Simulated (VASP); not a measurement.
A run of VASP 6.6.1 is set up as follows.

File INCAR:

```
PREC = Accurate ; ENCUT = 520
EDIFF = 1E-6 ; ISMEAR = 0
SIGMA = 0.02 ; LREAL = False
LASPH = True ; NELM = 80
ALGO = Normal ; ISIF = 2
LWAVE = False ; LCHARG = False
LDIPOL = True ; IDIPOL = 3
DIPOL = 0.5 0.5 0.500 ; GGA = PE
IVDW = 12 ; NBANDS = 20
```

The input KPOINTS:

```
Automatic mesh
0
Gamma
  9 9 1
```

File POSCAR:

```
TeMoS
1.0
    3.3267582701      0.0000000000      0.0000000000
   -1.6633791350      2.8810571741      0.0000000000
    0.0000000000      0.0000000000     32.0000000000
Mo S Te
1 1 1
Direct
    0.0000000000      0.0000000000      0.5045010285
    0.3333333333      0.6666666667      0.5507317723
    0.3333333333      0.6666666667      0.4447671992
```

Potentials or basis: VASP PAW PBE potentials, release 64 (Mo_sv, S, Te).

Run with:

```sh
$ cat potpaw_PBE.64/Mo_sv/POTCAR potpaw_PBE.64/S/POTCAR potpaw_PBE.64/Te/POTCAR > POTCAR
$ mpirun -np 1 vasp_std > vasp.out
```

Q: Predict the dispersion energy per atom.

A: -0.361 eV.

Q: Predict the largest force.

A: 0.017 eV/Å.

Q: What does it give for the band gap on the k mesh?

A: 1.20 eV, indirect (least direct gap 1.52 eV).

Forces in eV/Å, atoms in the order of the input:
```
Mo   0.000  0.000  0.017
S    0.000  0.000 -0.015
Te   0.000  0.000 -0.002
```

Caveat: spin-orbit coupling is left out, which moves the levels of the heavy elements. A hybrid or GW would open this gap; PBE tends to underestimate it.

Time and hardware: the PBE+D3(BJ) single point behind this (3 atoms in its input) took 91 s (wall time) on one MPI rank of Intel Xeon 6975P-C (Granite Rapids). The host was shared with other jobs, which can slow a run.
